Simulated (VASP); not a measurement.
VASP ran on this input.

INCAR:
```
SYSTEM = WC
PREC = Accurate
ENCUT = 520
EDIFF = 1E-6
NELM = 100
ALGO = Normal
LREAL = .FALSE.
LASPH = .TRUE.
ISMEAR = 1
SIGMA = 0.1
GGA = PE
LMAXMIX = 6
LWAVE = .FALSE.
LCHARG = .FALSE.
ISIF = 2
ICHARG = 11
```

### POSCAR
```
WC
1
    1.4550000000    -2.5201340000     0.0000000000
    1.4550000000     2.5201340000     0.0000000000
    0.0000000000     0.0000000000     2.8400000000
W C
1 1
Direct
  0.0000000000   0.0000000000   0.0000000000
  0.3333330000   0.6666670000   0.5000000000
```

File KPOINTS:
```
Automatic mesh
0
Gamma
11 11 10
0 0 0
```

POTCAR, in this order: W_sv C (PBE.64 set). Program: vasp_std.

Question: Does this input run properly? What does VASP do?

Answer: There is a fault: ICHARG = 11 asks for a fixed density, but there is no CHGCAR. VASP stops with an error: ERROR: charge density could not be read from file CHGCAR for ICHARG>10 ----> I REFUSE TO CONTINUE WITH THIS SICK JOB ... BYE!!! <----

standard output:
```
 POSCAR found type information on POSCAR W C
 POSCAR found :  2 types and       2 ions
 Reading from existing POTCAR
 Reading from existing POTCAR
 LDA part: xc-table for (Slater+PW92), standard interpolation
 WARNING: stress and forces are not correct
 POSCAR, INCAR and KPOINTS ok, starting setup
 WAVECAR not read
 WARNING: CHGCAR is incomplete

 -----------------------------------------------------------------------------
|                                                                             |
|     EEEEEEE  RRRRRR   RRRRRR   OOOOOOO  RRRRRR      ###     ###     ###     |
|     E        R     R  R     R  O     O  R     R     ###     ###     ###     |
|     E        R     R  R     R  O     O  R     R     ###     ###     ###     |
|     EEEEE    RRRRRR   RRRRRR   O     O  RRRRRR       #       #       #      |
|     E        R   R    R   R    O     O  R   R                               |
|     E        R    R   R    R   O     O  R    R      ###     ###     ###     |
|     EEEEEEE  R     R  R     R  OOOOOOO  R     R     ###     ###     ###     |
|                                                                             |
|     ICHARG>10                                                               |
|                                                                             |
|       ---->  I REFUSE TO CONTINUE WITH THIS SICK JOB ... BYE!!! <----       |
|                                                                             |
 -----------------------------------------------------------------------------
```

To mend it, run self-consistently first and keep its CHGCAR, or remove ICHARG. The plain static run on this cell (PBE GGA, plane waves, VASP's PBE PAW potentials (set 64)) converges, and its OSZICAR ends with
```
   1 F= -.22445934E+02 E0= -.22445974E+02  d E =0.118128E-03
```

The compound is WC in the wc structure. The cell was not relaxed at this level.
